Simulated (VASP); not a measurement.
GaBiH2: single point with PBE+D3(BJ)

GaBiH2, a slab with vacuum:

```
CELL_PARAMETERS angstrom
4.62803 0.00000 0.00000
-2.31401 3.92940 0.00000
0.00000 0.00000 32.00000
ATOMIC_POSITIONS crystal
Ga 0.33374 0.66748 0.51210
Bi 0.66905 0.33810 0.48726
H 0.33026 0.66051 0.56127
H 0.66695 0.33391 0.43125
```

The cell was built by a generator and needn't be a form met in nature.

The cell isn't the ideal one: strain along x +0.020, atoms relaxed.

```json
{"Program": "VASP 6.6.1", "Task": "single point", "Functional": "PBE", "Dispersion": "D3(BJ)", "Potentials or basis": "VASP PAW PBE potentials, release 64 (Ga_d, Bi_d, H)", "Cutoff": "520 eV", "k mesh": "9 × 9 × 1", "Occupations": "gaussian, width 0.02 eV", "Spin": "no spin polarisation"}
```

| Property | Result |
| --- | --- |
| Largest force | 0.025 eV/Å |
| Band gap on the k mesh | 0.19 eV, direct |
| Dispersion energy per atom | -0.086 eV |
| Ionisation potential of the upper face | 5.26 eV |

Forces on the atoms (eV/Å):
```
Ga   0.000  0.000  0.025
Bi   0.000  0.001 -0.013
H    0.000 -0.001 -0.020
H    0.000  0.000  0.008
```

Levels at points of the mesh, in eV from the valence-band top:
| k point | band 11 | band 12 | band 13 | band 14 | band 15 | band 16 | band 17 | band 18 | band 19 | band 20 |
| --- | --- | --- | --- | --- | --- | --- | --- | --- | --- | --- |
| (0.00, 0.00, 0.00) | -11.24 | -5.41 | -2.35 | -0.11 | 0.00 | 0.19 | 3.49 | 3.93 | 3.99 | 4.52 |

It took 8.1 min on 1 thread of Intel(R) Xeon(R) Platinum 8259CL CPU @ 2.50GHz (Skylake/Cascade Lake), on a shared host, peak memory 0.92 GiB.

Caveat: spin-orbit coupling is left out, which as a rule narrows the gap of such compounds by several tenths of an eV.
